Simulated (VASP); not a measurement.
Given:

```
TiO2
1.0
    4.55356     0.00000     0.00000
    0.00000     4.55356     0.00000
    0.00000     0.00000     2.92366
Ti O
2 4
Direct
  0.00000   0.00000   0.00000
  0.50000   0.50000   0.50000
  0.30400   0.30400   0.00000
  0.80400   0.19600   0.50000
  0.19600   0.80400   0.50000
  0.69600   0.69600   0.00000
```

Method: LDA (Ceperley-Alder, Perdew-Zunger) with spin-orbit coupling, VASP's LDA PAW potentials (set 64) (plane waves; VASP 6.6.1). Run with 520 eV cut-off, 5×5×7 Γ-centred mesh, Gaussian smearing of 0.050 eV, potentials Ti_sv O.

Question: The job: TiO2 (rutile), 6 atoms, LDA+SOC, static run, 520 eV, 5×5×7 Γ-centred mesh, plus bands along Γ–X–M–Γ–Z–R–A–Z, X–R and M–A at 5 k-points a line. Roughly how much core time does it take on a busy server core?

Answer: About 3 core-minutes (one run on a shared machine, a rough figure). It had 24 irreducible k-points on the mesh besides those on the lines, 56 bands, up to 3306 plane-wave coefficients a band (both spinor components) and 16 electronic steps.

The compound is TiO2 in the rutile structure. It was relaxed first.
